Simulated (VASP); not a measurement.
# CaO in VASP: how settings move the PBE single point

Aim: see what changed inputs do to the PBE single point of rocksalt CaO, under -3.0 % biaxial strain in x and y, free along z.

The runs shown are made with VASP 6.6.1. PAW datasets, plane waves. Spin-unpolarised (in the reference); all numbers are computed.

### Step 1. The system as given

The cell comes from an earlier relaxation with r2SCAN in another program, then strained, with the atoms relaxed again. Some of the altered inputs switch spin polarisation on.

The symmetry is I4/mmm (No. 139, tetragonal); conventional cell a = 3.289 Å, c = 4.874 Å, 13.18 Å³ an atom. Ca has 6 O at 2.33–2.44 Å; O has 6 Ca at 2.33–2.44 Å.

Structure file:

```xyz
2
Lattice="0.0000 2.3256 2.4370 2.3256 0.0000 2.4370 2.3256 2.3256 0.0000" Properties=species:S:1:pos:R:3 pbc="T T T"
Ca    0.0000    0.0000    0.0000
O     2.3256    2.3256    2.4370
```

### Step 2. The reference run

The input, INCAR:

```
ENCUT = 520.000000
SIGMA = 0.020000
EDIFF = 1.00e-07
GGA = PE
PREC = Accurate
IBRION = -1
ISIF = 2
ISMEAR = -1
NBANDS = 15
NELM = 120
NSW = 0
LASPH = .TRUE.
LCHARG = .FALSE.
LWAVE = .FALSE.
LREAL = .FALSE.
```

The input, KPOINTS:

```
KPOINTS created by Atomic Simulation Environment
0
Gamma
10 10 10
0 0 0
```

The input, POSCAR:

```
Ca O
 1.0000000000000000
     0.0000000000000000    2.3256236101000001    2.4370317782000002
     2.3256236101000001    0.0000000000000000    2.4370317782000002
     2.3256236101000001    2.3256236101000001    0.0000000000000000
 Ca  O
   1   1
Cartesian
  0.0000000000000000  0.0000000000000000  0.0000000000000000
  2.3256236101000001  2.3256236101000001  2.4370317782000002
```

A file KPOINTS_OPT adds named points for the levels; it doesn't enter the self-consistent loop.

Potentials: the recommended PBE PAW datasets, 16 valence electrons.

The run is started by

```
mpirun -np 1 vasp_std
```

The closing lines of the self-consistent loop in OSZICAR:

```text
DAV:  11    -0.127274763928E+02    0.25274E-04   -0.64598E-05  3742   0.905E-02    0.104E-02
DAV:  12    -0.127274753033E+02    0.10894E-05   -0.79752E-06  3613   0.316E-02    0.124E-03
DAV:  13    -0.127274753224E+02   -0.19031E-07   -0.42792E-07  3767   0.593E-03
   1 F= -.12727475E+02 E0= -.12727475E+02  d E =-.688874E-11
```

Wall time 32 s (1 MPI rank of Intel Xeon Platinum 8488C, shared host); peak memory 0.19 GiB.

It gives: energy (σ→0) -12.7275 eV, pressure 9.53 GPa, gap on the mesh 3.53 eV.

### Step 3. Try 1

Edit INCAR of step 2 so:

```diff
@@ -9,3 +9,2 @@
 NBANDS = 15
-NELM = 120
 NSW = 0
@@ -15 +14,3 @@
 LREAL = .FALSE.
+ADDGRID = .TRUE.
+NELM = 96
```

KPOINTS is that of step 2.

POSCAR is that of step 2.

The run is started by

```
mpirun -np 1 vasp_std
```

Standard output, without the iteration lines:

```text
POSCAR found type information on POSCAR CaO
 POSCAR found :  2 types and       2 ions
 LDA part: xc-table for (Slater+PW92), standard interpolation
 POSCAR, INCAR and KPOINTS ok, starting setup
 FFT: planning ... GRIDC
 FFT: planning ... GRID_SOFT
 FFT: planning ... GRID
 WAVECAR not read
 entering main loop
```

OSZICAR:

```text
N       E                     dE             d eps       ncg     rms          rms(c)
DAV:   1     0.126115069389E+03    0.12612E+03   -0.84510E+03  3060   0.110E+03
DAV:   2    -0.935956682721E+01   -0.13547E+03   -0.12548E+03  3803   0.293E+02
DAV:   3    -0.143370045449E+02   -0.49774E+01   -0.49462E+01  3571   0.590E+01
DAV:   4    -0.144653003333E+02   -0.12830E+00   -0.12822E+00  4440   0.843E+00
DAV:   5    -0.144667524634E+02   -0.14521E-02   -0.14521E-02  3542   0.811E-01    0.861E+00
DAV:   6    -0.127955240303E+02    0.16712E+01   -0.49494E+00  3509   0.222E+01    0.345E+00
DAV:   7    -0.127315617457E+02    0.63962E-01   -0.39210E-01  3565   0.661E+00    0.178E+00
DAV:   8    -0.127285552026E+02    0.30065E-02   -0.74224E-02  4005   0.292E+00    0.420E-01
DAV:   9    -0.127268785834E+02    0.16766E-02   -0.49164E-03  3151   0.616E-01    0.107E-01
DAV:  10    -0.127275024866E+02   -0.62390E-03   -0.73890E-04  3769   0.245E-01    0.380E-02
DAV:  11    -0.127274772121E+02    0.25275E-04   -0.64598E-05  3742   0.905E-02    0.104E-02
DAV:  12    -0.127274761228E+02    0.10893E-05   -0.79752E-06  3613   0.316E-02    0.125E-03
DAV:  13    -0.127274761419E+02   -0.19038E-07   -0.42792E-07  3767   0.593E-03
   1 F= -.12727476E+02 E0= -.12727476E+02  d E =-.688891E-11
```

From OUTCAR:

```text
k-points           NKPTS =    102   k-points in BZ     NKDIM =    102   number of bands    NBANDS=     15

   NELECT =      16.0000    total number of electrons

   dimension x,y,z NGX =    28 NGY =   28 NGZ =   24
   dimension x,y,z NGXF=    56 NGYF=   56 NGZF=   48

  energy-cutoff  :      520.00
  volume of cell :       26.36
      direct lattice vectors                 reciprocal lattice vectors
     0.000000000  2.325623610  2.437031778    -0.214996097  0.214996097  0.205167616
     2.325623610  0.000000000  2.437031778     0.214996097 -0.214996097  0.205167616
     2.325623610  2.325623610  0.000000000     0.214996097  0.214996097 -0.205167616

 k-points in reciprocal lattice and weights: KPOINTS created by Atomic Simulation Env
   0.00000000  0.00000000  0.00000000       0.001
   0.10000000 -0.00000000  0.00000000       0.008
   0.20000000 -0.00000000  0.00000000       0.008
   0.30000000  0.00000000  0.00000000       0.008
   0.40000000 -0.00000000  0.00000000       0.008
   0.50000000  0.00000000  0.00000000       0.004
   0.10000000  0.10000000  0.00000000       0.002
   0.20000000  0.10000000  0.00000000       0.008
[... 94 more k-points ...]

 E-fermi :   3.0852

 k-point     1 :       0.0000    0.0000    0.0000
  band No.  band energies     occupation
      1     -34.7676      2.00000
      2     -15.5143      2.00000
      3     -15.4799      2.00000
      4     -15.4799      2.00000
      5     -12.9863      2.00000
      6       2.5659      2.00000
      7       2.6975      2.00000
      8       2.6975      2.00000
      9       7.6971      0.00000
     10       8.7871      0.00000
     11       9.1290      0.00000
     12       9.1290      0.00000
     13      10.4966      0.00000
     14      10.8253      0.00000
     15      18.0717      0.00000

 k-point     2 :       0.1000   -0.0000    0.0000
  band No.  band energies     occupation
      1     -34.7553      2.00000
      2     -15.6794      2.00000
      3     -15.5133      2.00000
      4     -15.4829      2.00000
      5     -12.7909      2.00000
      6       2.2672      2.00000
      7       2.4754      2.00000
      8       2.5382      2.00000
      9       8.1525      0.00000
     10       8.8968      0.00000
     11       9.1833      0.00000
     12       9.2999      0.00000
     13      10.7584      0.00000
     14      11.0976      0.00000
     15      18.5057      0.00000

 k-point     3 :       0.2000   -0.0000    0.0000
  band No.  band energies     occupation
      1     -34.7229      2.00000
      2     -16.0851      2.00000
      3     -15.5373      2.00000
      4     -15.4906      2.00000
      5     -12.3679      2.00000
      6       1.4782      2.00000
      7       2.1045      2.00000
      8       2.1577      2.00000
      9       8.9492      0.00000
     10       9.2665      0.00000
     11       9.6393      0.00000
     12       9.7734      0.00000
     13      11.4332      0.00000
     14      11.7979      0.00000
     15      19.1746      0.00000

[... the tables of k-points 4 to 102 left out ...]

  Total        2.0871284      2.0871284      0.5276555      0.0000000     -0.0000000     -0.0000000
  in kB      126.8497764    126.8497764     32.0694141      0.0000000     -0.0000000     -0.0000000
  external PRESSURE =      95.2563223 kB  Pullay stress =       0.0000000 kB

 POSITION                                       TOTAL-FORCE (eV/Angst)
 -----------------------------------------------------------------------------------
      0.00000      0.00000      0.00000         0.000000     -0.000000      0.000000
      2.32562      2.32562      2.43703        -0.000000      0.000000     -0.000000
 -----------------------------------------------------------------------------------
    total drift:                                0.000000      0.000000      0.000000

  FREE ENERGIE OF THE ION-ELECTRON SYSTEM (eV)
  ---------------------------------------------------
  free  energy   TOTEN  =       -12.7274761419 eV

  energy  without entropy=      -12.7274761419  energy(sigma->0) =      -12.72747614
```

Wall time 29 s (1 MPI rank of Intel Xeon Platinum 8488C, shared host); peak memory 0.27 GiB.

Changed: ADDGRID = .TRUE., NELM = 96. VASP runs to the end. Against the reference the energy moves by less than 0.1 meV/atom.

### Step 4. Try 2

Edit INCAR of step 2 so:

```diff
@@ -15 +15,4 @@
 LREAL = .FALSE.
+ALGO = Normal
+ISPIN = 2
+MAGMOM = 1 1
```

KPOINTS is that of step 2.

POSCAR is that of step 2.

The run is started by

```
mpirun -np 1 vasp_std
```

Printed to the terminal (iteration lines stand in OSZICAR):

```text
POSCAR found type information on POSCAR CaO
 POSCAR found :  2 types and       2 ions
 LDA part: xc-table for (Slater+PW92), standard interpolation
 POSCAR, INCAR and KPOINTS ok, starting setup
 FFT: planning ... GRIDC
 FFT: planning ... GRID_SOFT
 FFT: planning ... GRID
 WAVECAR not read
 entering main loop
```

OSZICAR:

```text
N       E                     dE             d eps       ncg     rms          rms(c)
DAV:   1     0.126115300023E+03    0.12612E+03   -0.86423E+03  6120   0.110E+03
DAV:   2    -0.870886861500E+01   -0.13482E+03   -0.12557E+03  7528   0.293E+02
DAV:   3    -0.137200677842E+02   -0.50112E+01   -0.49798E+01  7220   0.590E+01
DAV:   4    -0.138574290283E+02   -0.13736E+00   -0.13728E+00  8738   0.862E+00
DAV:   5    -0.138589001746E+02   -0.14711E-02   -0.14711E-02  7166   0.818E-01    0.115E+01
DAV:   6    -0.127241680757E+02    0.11347E+01   -0.50078E+00  7046   0.222E+01    0.428E+00
DAV:   7    -0.127295857869E+02   -0.54177E-02   -0.40145E-01  7102   0.655E+00    0.187E+00
DAV:   8    -0.127201045398E+02    0.94812E-02   -0.62812E-02  7620   0.260E+00    0.883E-01
DAV:   9    -0.127271266841E+02   -0.70221E-02   -0.80599E-03  7666   0.803E-01    0.193E-01
DAV:  10    -0.127271225647E+02    0.41194E-05   -0.80533E-04  7167   0.235E-01    0.851E-02
DAV:  11    -0.127274091738E+02   -0.28661E-03   -0.16272E-04  7499   0.111E-01    0.530E-02
DAV:  12    -0.127274756467E+02   -0.66473E-04   -0.66292E-05  7394   0.679E-02    0.861E-03
DAV:  13    -0.127274753816E+02    0.26508E-06   -0.20756E-06  7846   0.164E-02    0.251E-03
DAV:  14    -0.127274753849E+02   -0.32969E-08   -0.45863E-07  7905   0.683E-03
   1 F= -.12727475E+02 E0= -.12727475E+02  d E =-.721872E-11  mag=    -0.0000
```

OUTCAR, selected sections:

```text
k-points           NKPTS =    102   k-points in BZ     NKDIM =    102   number of bands    NBANDS=     15

   NELECT =      16.0000    total number of electrons

   dimension x,y,z NGX =    28 NGY =   28 NGZ =   24
   dimension x,y,z NGXF=    56 NGYF=   56 NGZF=   48

  energy-cutoff  :      520.00
  volume of cell :       26.36
      direct lattice vectors                 reciprocal lattice vectors
     0.000000000  2.325623610  2.437031778    -0.214996097  0.214996097  0.205167616
     2.325623610  0.000000000  2.437031778     0.214996097 -0.214996097  0.205167616
     2.325623610  2.325623610  0.000000000     0.214996097  0.214996097 -0.205167616

 k-points in reciprocal lattice and weights: KPOINTS created by Atomic Simulation Env
   0.00000000  0.00000000  0.00000000       0.001
   0.10000000 -0.00000000  0.00000000       0.008
   0.20000000 -0.00000000  0.00000000       0.008
   0.30000000  0.00000000  0.00000000       0.008
   0.40000000 -0.00000000  0.00000000       0.008
   0.50000000  0.00000000  0.00000000       0.004
   0.10000000  0.10000000  0.00000000       0.002
   0.20000000  0.10000000  0.00000000       0.008
[... 94 more k-points ...]

 E-fermi :   3.0844

 k-point     1 :       0.0000    0.0000    0.0000
  band No.  band energies     occupation
      1     -34.7677      1.00000
      2     -15.5144      1.00000
      3     -15.4800      1.00000
      4     -15.4800      1.00000
      5     -12.9862      1.00000
      6       2.5661      1.00000
      7       2.6977      1.00000
      8       2.6977      1.00000
      9       7.6972      0.00000
     10       8.7870      0.00000
     11       9.1290      0.00000
     12       9.1290      0.00000
     13      10.4966      0.00000
     14      10.8252      0.00000
     15      18.0713      0.00000

 k-point     2 :       0.1000   -0.0000    0.0000
  band No.  band energies     occupation
      1     -34.7554      1.00000
      2     -15.6795      1.00000
      3     -15.5134      1.00000
      4     -15.4830      1.00000
      5     -12.7908      1.00000
      6       2.2674      1.00000
      7       2.4756      1.00000
      8       2.5383      1.00000
      9       8.1526      0.00000
     10       8.8968      0.00000
     11       9.1832      0.00000
     12       9.2999      0.00000
     13      10.7584      0.00000
     14      11.0975      0.00000
     15      18.5054      0.00000

 k-point     3 :       0.2000   -0.0000    0.0000
  band No.  band energies     occupation
      1     -34.7229      1.00000
      2     -16.0852      1.00000
      3     -15.5374      1.00000
      4     -15.4907      1.00000
      5     -12.3677      1.00000
      6       1.4784      1.00000
      7       2.1047      1.00000
      8       2.1578      1.00000
      9       8.9491      0.00000
     10       9.2666      0.00000
     11       9.6393      0.00000
     12       9.7733      0.00000
     13      11.4332      0.00000
     14      11.7979      0.00000
     15      19.1743      0.00000

[... the tables of k-points 4 to 102 left out ...]

  Total        2.0859453      2.0859453      0.5267726      0.0000000     -0.0000000     -0.0000000
  in kB      126.7778731    126.7778731     32.0157506      0.0000000     -0.0000000     -0.0000000
  external PRESSURE =      95.1904990 kB  Pullay stress =       0.0000000 kB

 POSITION                                       TOTAL-FORCE (eV/Angst)
 -----------------------------------------------------------------------------------
      0.00000      0.00000      0.00000         0.000000      0.000000      0.000000
      2.32562      2.32562      2.43703         0.000000     -0.000000     -0.000000
 -----------------------------------------------------------------------------------
    total drift:                                0.000000      0.000000      0.000000

  FREE ENERGIE OF THE ION-ELECTRON SYSTEM (eV)
  ---------------------------------------------------
  free  energy   TOTEN  =       -12.7274753849 eV

  energy  without entropy=      -12.7274753849  energy(sigma->0) =      -12.72747538
```

It took 51 s on 1 MPI rank of Intel Xeon Platinum 8488C, shared host; peak memory 0.21 GiB.

Changed: ALGO = Normal, ISPIN = 2, MAGMOM = 1 1. The run ends normally. Against the reference the energy moves by less than 0.1 meV/atom. The run starts with moments and ends with 0.00 μB a cell: no net moment is left.

### Step 5. Try 3

The input, INCAR:

```
SIGMA = 0.020000
EDIFF = 1.00e-07
GGA = PE
PREC = Accurate
IBRION = -1
ISIF = 2
ISMEAR = -1
NSW = 0
LASPH = .TRUE.
LCHARG = .FALSE.
LWAVE = .FALSE.
LREAL = .FALSE.
ENCUT = 600
NBANDS = 9
NELM = 50
```

KPOINTS is that of step 2.

POSCAR is that of step 2.

The run is started by

```
mpirun -np 1 vasp_std
```

Printed to the terminal (iteration lines stand in OSZICAR):

```text
POSCAR found type information on POSCAR CaO
 POSCAR found :  2 types and       2 ions
 LDA part: xc-table for (Slater+PW92), standard interpolation
 POSCAR, INCAR and KPOINTS ok, starting setup
 FFT: planning ... GRIDC
 FFT: planning ... GRID_SOFT
 FFT: planning ... GRID
 WAVECAR not read
 entering main loop
```

OSZICAR:

```text
N       E                     dE             d eps       ncg     rms          rms(c)
DAV:   1     0.151071758633E+03    0.15107E+03   -0.99802E+03  1836   0.205E+03
DAV:   2    -0.579753324964E+01   -0.15687E+03   -0.15382E+03  2333   0.428E+02
DAV:   3    -0.142355246110E+02   -0.84380E+01   -0.82757E+01  2201   0.980E+01
DAV:   4    -0.144605288620E+02   -0.22500E+00   -0.22473E+00  2494   0.151E+01
DAV:   5    -0.144677633887E+02   -0.72345E-02   -0.72317E-02  2329   0.240E+00    0.860E+00
DAV:   6    -0.127514284362E+02    0.17163E+01   -0.12815E+01  1931   0.372E+01    0.365E+00
DAV:   7    -0.127298719694E+02    0.21556E-01   -0.99411E-01  2326   0.113E+01    0.167E+00
DAV:   8    -0.127284925529E+02    0.13794E-02   -0.66117E-02  2298   0.376E+00    0.289E-01
DAV:   9    -0.127298000173E+02   -0.13075E-02   -0.17474E-02  2525   0.128E+00    0.144E-01
DAV:  10    -0.127301138704E+02   -0.31385E-03   -0.12249E-03  1954   0.412E-01    0.251E-02
DAV:  11    -0.127301563309E+02   -0.42461E-04   -0.99057E-05  2292   0.111E-01    0.119E-02
DAV:  12    -0.127301550333E+02    0.12976E-05   -0.20760E-05  2781   0.570E-02    0.220E-03
DAV:  13    -0.127301549355E+02    0.97791E-07   -0.68438E-07  2087   0.125E-02
   1 F= -.12730155E+02 E0= -.12730155E+02  d E =-.130353E-12
```

OUTCAR, selected sections:

```text
k-points           NKPTS =    102   k-points in BZ     NKDIM =    102   number of bands    NBANDS=      9

   NELECT =      16.0000    total number of electrons

   dimension x,y,z NGX =    28 NGY =   28 NGZ =   28
   dimension x,y,z NGXF=    56 NGYF=   56 NGZF=   56

  energy-cutoff  :      600.00
  volume of cell :       26.36
      direct lattice vectors                 reciprocal lattice vectors
     0.000000000  2.325623610  2.437031778    -0.214996097  0.214996097  0.205167616
     2.325623610  0.000000000  2.437031778     0.214996097 -0.214996097  0.205167616
     2.325623610  2.325623610  0.000000000     0.214996097  0.214996097 -0.205167616

 k-points in reciprocal lattice and weights: KPOINTS created by Atomic Simulation Env
   0.00000000  0.00000000  0.00000000       0.001
   0.10000000 -0.00000000  0.00000000       0.008
   0.20000000 -0.00000000  0.00000000       0.008
   0.30000000  0.00000000  0.00000000       0.008
   0.40000000 -0.00000000  0.00000000       0.008
   0.50000000  0.00000000  0.00000000       0.004
   0.10000000  0.10000000  0.00000000       0.002
   0.20000000  0.10000000  0.00000000       0.008
[... 94 more k-points ...]

 E-fermi :   3.1663

 k-point     1 :       0.0000    0.0000    0.0000
  band No.  band energies     occupation
      1     -34.7681      2.00000
      2     -15.5150      2.00000
      3     -15.4806      2.00000
      4     -15.4806      2.00000
      5     -12.9882      2.00000
      6       2.5640      2.00000
      7       2.6956      2.00000
      8       2.6956      2.00000
      9       7.6963      0.00000

 k-point     2 :       0.1000   -0.0000    0.0000
  band No.  band energies     occupation
      1     -34.7557      2.00000
      2     -15.6802      2.00000
      3     -15.5141      2.00000
      4     -15.4836      2.00000
      5     -12.7927      2.00000
      6       2.2655      2.00000
      7       2.4736      2.00000
      8       2.5363      2.00000
      9       8.1518      0.00000

 k-point     3 :       0.2000   -0.0000    0.0000
  band No.  band energies     occupation
      1     -34.7233      2.00000
      2     -16.0860      2.00000
      3     -15.5380      2.00000
      4     -15.4913      2.00000
      5     -12.3696      2.00000
      6       1.4767      2.00000
      7       2.1028      2.00000
      8       2.1558      2.00000
      9       9.1559      0.00000

 k-point     4 :       0.3000    0.0000    0.0000
  band No.  band energies     occupation
      1     -34.6829      2.00000
      2     -16.4902      2.00000
      3     -15.5665      2.00000
      4     -15.5007      2.00000
      5     -11.9423      2.00000
      6       0.6673      2.00000
      7       1.7123      2.00000
      8       1.7414      2.00000
      9       9.2452      0.00000

 k-point     5 :       0.4000   -0.0000    0.0000
  band No.  band energies     occupation
      1     -34.6499      2.00000
      2     -16.7715      2.00000
      3     -15.5892      2.00000
      4     -15.5082      2.00000
      5     -11.6395      2.00000
      6       0.0926      2.00000
      7       1.4295      2.00000
      8       1.4396      2.00000
      9       9.6871      0.00000

[... the tables of k-points 6 to 102 left out ...]

  Total        2.0675801      2.0675801      0.5118492      0.0000000      0.0000000     -0.0000000
  in kB      125.6616849    125.6616849     31.1087493      0.0000000      0.0000000     -0.0000000
  external PRESSURE =      94.1440397 kB  Pullay stress =       0.0000000 kB

 POSITION                                       TOTAL-FORCE (eV/Angst)
 -----------------------------------------------------------------------------------
      0.00000      0.00000      0.00000        -0.000000      0.000000     -0.000000
      2.32562      2.32562      2.43703         0.000000     -0.000000      0.000000
 -----------------------------------------------------------------------------------
    total drift:                                0.000000      0.000000      0.000000

  FREE ENERGIE OF THE ION-ELECTRON SYSTEM (eV)
  ---------------------------------------------------
  free  energy   TOTEN  =       -12.7301549355 eV

  energy  without entropy=      -12.7301549355  energy(sigma->0) =      -12.73015494
```

Run time: 21 s. Hardware: 1 MPI rank of Intel Xeon Platinum 8488C, shared host; peak memory 0.18 GiB.

Changed: ENCUT = 600, NBANDS = 9, NELM = 50. The run ends normally. Against the reference the energy moves by -1.3 meV/atom.

(Part 1 of 2 ends here.)
